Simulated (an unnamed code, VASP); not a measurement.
# SbAs: VASP beside the unnamed code, part 2 of 2

One calculation is typed for both programs; each brings its own data sets. How far apart do they land? Of the first pair: The structure shown is the start of the unnamed-code relaxation below; VASP solves that cell, so the two are compared at the walk's first step.

VASP 6.6.1 and the unnamed code.

So far. Step 4 (Comparison): The forces differ by 45 meV/Å r.m.s., which is 110.9 % of the r.m.s. force of 0.040 eV/Å (both taken over all components). Where the cell holds vacuum, a pressure given here is an average over it and none of the material. Step 6 (unnamed code: relaxation, PBE with D3(BJ)): This is the run of step 2 again, met here at its other cell.

## 9. The unnamed code: relaxation, PBE with D3(BJ)

Level of this step: the unnamed code beside VASP: Kohn-Sham DFT, plane waves, PBE with D3(BJ) (unnamed code).

The two programs are compared at the cell with which this relaxation starts, whose forces are those of its first step. This pair takes another cell of the material, with 4 atoms against 2 for the pair before.

The structure compared here is the start of the unnamed-code relaxation; VASP solves that cell, so the two are compared at the walk's first step.

input.yaml reads:

```yaml
crystal:
  lattice:
    - [3.86, 0.0, 0.0]
    - [-1.93, 3.3428580586, 0.0]
    - [0.0, 0.0, 39.9]
  atoms:
    - { symbol: As, position: [0.3333333333, 0.6666666667, 0.4586466166] }
    - { symbol: Sb, position: [0.6666666667, 0.3333333333, 0.4205513785] }
    - { symbol: As, position: [0.6666666667, 0.3333333333, 0.5794486215] }
    - { symbol: Sb, position: [0.3333333333, 0.6666666667, 0.5413533834] }
  periodic: [true, true, false]
kpoints:
  mp_grid: { grid: [6, 6, 1] }
hamiltonian:
  xc: pbe
  dispersion: d3bj
  pseudopotentials: { kind: paw, paw: { folder: soft_1 } }
scf:
  occupations: { method: fermi_dirac, width: 0.02 }
relax:
  f_tol: 0.01
  max_steps: 100
  cell: {}
```

Launch:

```console
dft run input.yaml --threads 4 --pin off --max-ram 17510MiB --backend cpu --events-out ev --progress --plain --runs-dir out
```

Numbers of over 12 decimals in the logs are rounded to 6 here.

The log of the run:

```text
[...]
Crystal: 4 atoms, lattice volume = 514.847 Å³
Basis set: ecut = 420 eV, 10129 PW (Γ), exchange–correlation on 54×54×540 points (8 copies of the dense FFT grid, shifted against one another)
Bands: 36, of which v1, the nominal top of the filled ones, is band 30 counted from 1 (29 counted from 0)
Symmetry: 6 space group operations
[...]
k-points: 7 of 36 (time reversal used)
[...]
--- Relaxed structure (6 steps of the walk, 6 accepted, 1 SCFs on fresh bases) ---
[...]
cell:  # Å, volume = 507.3888 Å³
    - [3.831940, -2.076870071286948e-18, 0]
    - [-1.915970, 3.318557, 0]
    - [0, 0, 39.9]
  atoms:
    - { symbol: As, position: [0.333333, 0.666667, 0.451289] }
    - { symbol: Sb, position: [0.666667, 0.333333, 0.413283] }
    - { symbol: As, position: [0.666667, 0.333333, 0.586714] }
    - { symbol: Sb, position: [0.333333, 0.666667, 0.548713] }
[key lines of the parts left out:]
SCF converged after 8 iterations
Free energy (F): -22682.264157 eV
Fermi energy:    -4.457514 eV
P = ½ c Tr σ = -0.0337 N/m
```

Wall time 32 s (4 threads of Arm Neoverse N1, shared host); peak memory 0.79 GiB.

## 10. VASP: single point, PBE with D3(BJ), start cell, pair 3

The same cell, functional, mesh and smearing now go to VASP, with its own data sets.

INCAR reads:

```
SYSTEM = SbAs
PREC = Accurate
ENCUT = 400
EDIFF = 1E-06
NELM = 120
ISMEAR = -1
SIGMA = 0.02
LREAL = .FALSE.
ALGO = Normal
GGA = PE
IVDW = 12
NBANDS = 16
LORBIT = 11
LWAVE = .FALSE.
LCHARG = .FALSE.
ISIF = 2
LDIPOL = .TRUE.
IDIPOL = 3
DIPOL = 0.5 0.5 0.5
LVHAR = .TRUE.
LASPH = .TRUE.
GGA_COMPAT = .FALSE.
EFERMI = MIDGAP
NELMDL = -8
KPAR = 2
```

POSCAR reads:

```
SbAs
1.0
    3.8600000000      0.0000000000      0.0000000000
   -1.9300000000      3.3428580000      0.0000000000
    0.0000000000      0.0000000000     39.9000000000
As Sb
2 2
Direct
    0.3333333333      0.6666666667      0.4586466165
    0.6666666666      0.3333333334      0.5794486216
    0.6666666666      0.3333333334      0.4205513784
    0.3333333333      0.6666666667      0.5413533835
```

KPOINTS reads:

```
Automatic mesh
0
Gamma
6 6 1
0 0 0
```

The projector-augmented-wave data sets are As and Sb (PBE family, release 64).

Launch:

```console
mpirun -np 2 vasp_std
```

The log of the run:

```text
[banner, memory and clock lines left out]
running    2 mpi-ranks, on    1 nodes
[...]
LDA part: xc-table for (Slater+PW92), standard interpolation
 POSCAR, INCAR and KPOINTS ok, starting setup
[...]
entering main loop
       N       E                     dE             d eps       ncg     rms          rms(c)
DAV:   1     0.123261655477E+03    0.12326E+03   -0.48081E+03   224   0.660E+02
DAV:   2    -0.305054969167E+01   -0.12631E+03   -0.12031E+03   328   0.132E+02
DAV:   3    -0.171515552556E+02   -0.14101E+02   -0.14023E+02   328   0.522E+01
DAV:   4    -0.174261127152E+02   -0.27456E+00   -0.27377E+00   288   0.911E+00
[...]
DAV:  25    -0.171999667824E+02   -0.39686E-05   -0.79984E-08   168   0.971E-04    0.491E-04
DAV:  26    -0.171999681811E+02   -0.13988E-05   -0.41137E-08   184   0.705E-04    0.580E-04
DAV:  27    -0.171999686811E+02   -0.49999E-06   -0.11604E-08   136   0.603E-04
   1 F= -.18340749E+02 E0= -.18340748E+02  d E =-.353729E-06
```

From OUTCAR (step 10):

```text
 Edisp (eV)   -1.14078

  Total      -0.28295    -0.28295     1.46532     0.00000     0.00000     0.00000
  in kB      -0.88053    -0.88053     4.56002     0.00000     0.00000     0.00000
  external pressure =        0.93 kB  Pullay stress =        0.00 kB

 POSITION                                       TOTAL-FORCE (eV/Angst)
 -----------------------------------------------------------------------------------
     -0.00000      2.22857     18.30000         0.000000      0.000000     -0.367926
      1.93000      1.11429     23.12000         0.000000      0.000000      0.008932
      1.93000      1.11429     16.78000        -0.000000      0.000000     -0.051658
     -0.00000      2.22857     21.60000        -0.000000     -0.000000      0.410652
 -----------------------------------------------------------------------------------
    total drift:                                0.000000     -0.000000     -0.000537

  FREE ENERGIE OF THE ION-ELECTRON SYSTEM (eV)
  ---------------------------------------------------
  free  energy   TOTEN  =       -18.3407485885 eV

  energy  without entropy=      -18.3407482348  energy(sigma->0) =      -18.34074841

[... 3 further parts left out ...]
[key lines of the parts left out:]
E-fermi :  -2.1705
```

## 11. Side by side

What differs besides the data sets and the points named for the pairs above, as far as they apply: the data sets hold 60 valence electrons in the unnamed code (on its PAW soft_1 files) and 20 in VASP. Total energies have different zeros and are not compared.

Forces (eV/Å; atoms numbered as in POSCAR):

| atom | unnamed code x, y, z | VASP x, y, z |
| --- | --- | --- |
| As1 | 0.000, 0.000, -0.449 | 0.000, 0.000, -0.368 |
| As2 | 0.000, 0.000, -0.062 | 0.000, 0.000, 0.009 |
| Sb3 | 0.000, 0.000, 0.023 | 0.000, 0.000, -0.052 |
| Sb4 | 0.000, 0.000, 0.488 | 0.000, 0.000, 0.411 |

The forces differ by 44 meV/Å r.m.s., which is 27.4 % of the r.m.s. force of 0.160 eV/Å (both taken over all components). Where the cell holds vacuum, a pressure given here is an average over it and none of the material.

## 12. Results

```
r.m.s. force difference (single point, PBE with D3(BJ), start cell, pair 1)   : 45 meV/Å
r.m.s. force difference (single point, PBE with D3(BJ), relaxed cell, pair 2) : 48 meV/Å
r.m.s. force difference (single point, PBE with D3(BJ), start cell, pair 3)   : 44 meV/Å
```

**Reading.** The r.m.s. force difference is 48 meV/Å (single point, PBE with D3(BJ), relaxed cell, pair 2), beyond the 12 meV/Å picked in this series as the mark of a large difference. The data sets hold unlike numbers of valence electrons (30 in the unnamed code and 10 in VASP and 60 in the unnamed code and 20 in VASP), so part of the differences may come from the potentials. Single point, PBE with D3(BJ), start cell, pair 1, VASP with the data sets As_d and Sb_d_GW and a cutoff of 520 eV: r.m.s. force difference goes from 45 to 6.0 meV/Å. What causes the difference of the single point, PBE with D3(BJ), relaxed cell, pair 2 pair stays open here. What causes the difference of the single point, PBE with D3(BJ), start cell, pair 3 pair stays open here. 1 further pair of this series is not shown here. Such differences can come from data sets, numerical settings and the points named under the comparisons, not from the functional's error against experiment.

[Lines on the potential files, build, host, timing and source positions are cut from VASP's logs without a mark.]

[Logs are printed without paths, hosts, clocks, repeated set-up lines and the standing remarks that a program may print on its own settings, such as how far it seeks lower states.]

[Hosts, paths, dates, database ids (printed as entryN), source tags and the programs' standing remarks are cut or masked in the printed files.]

[VASP runs that did not converge can be left out without a line of their own.]
